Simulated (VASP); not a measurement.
VASP runs on CdF₂ (space group Fm-3m) share one base input (PBE GGA, plane waves, VASP's PBE PAW potentials (set 64)) and change the settings named in each case.

**KPOINTS**
```
Automatic mesh
0
Gamma
7 7 7
0 0 0
```

POSCAR:
```
CdF2
1
    0.0000000000     2.6918780000     2.6918780000
    2.6918780000     0.0000000000     2.6918780000
    2.6918780000     2.6918780000     0.0000000000
Cd F
1 2
Direct
  0.0000000000   0.0000000000   0.0000000000
  0.2500000000   0.2500000000   0.2500000000
  0.7500000000   0.7500000000   0.7500000000
```

### INCAR
```
! general
SYSTEM =CdF2
PREC   =Accurate
ENCUT  =400
LREAL  =.False.
LASPH  =.True.   ! aspherical one-centre terms

! electronic loop
EDIFF  =1E-6
NELM   =100
ALGO   =Normal
LMAXMIX=4   ! l cut-off of mixed one-centre charges

! smearing
ISMEAR =0
SIGMA  =0.01

! functional
GGA    =PE

! ions
ISIF   =2   ! forces and stress, cell fixed

! output
LWAVE  =.False.
LCHARG =.False.
```

POTCAR, in this order: Cd F (PBE.64 set). Program: vasp_std.

```json
[
 {"change": "base run", "E(σ→0) (eV/atom)": "-3.6272", "pressure (GPa)": "-3.36", "gap on the mesh (eV)": "3.16"},
 {"change": "GGA removed, POTCAR Cd F (LDA.64 set)", "E(σ→0) (eV/atom)": "-4.2478", "pressure (GPa)": "-14.21", "gap on the mesh (eV)": "2.89"},
 {"change": "GGA_COMPAT = .FALSE., LNONCOLLINEAR = .TRUE., LSORBIT = .TRUE., MAGMOM = 0.0 0.0 0.0 0.0 0.0 0.0 0.0 0.0 0.0, program vasp_ncl", "E(σ→0) (eV/atom)": "-3.6350", "pressure (GPa)": "-3.33", "gap on the mesh (eV)": "3.15"},
 {"change": "KPOINTS 6×6×6 Γ-centred mesh", "E(σ→0) (eV/atom)": "-3.6296", "pressure (GPa)": "-3.18", "gap on the mesh (eV)": "3.12"}
]
```
 Energies of different potentials or functionals have different zeros. At this cut-off the stress carries a Pulay error, which pulls relaxed volumes low.

The structure comes from a computed database's CdF2 entry; how it stands against other phases isn't given here. The cell was not relaxed at this level, and it may have been scaled.
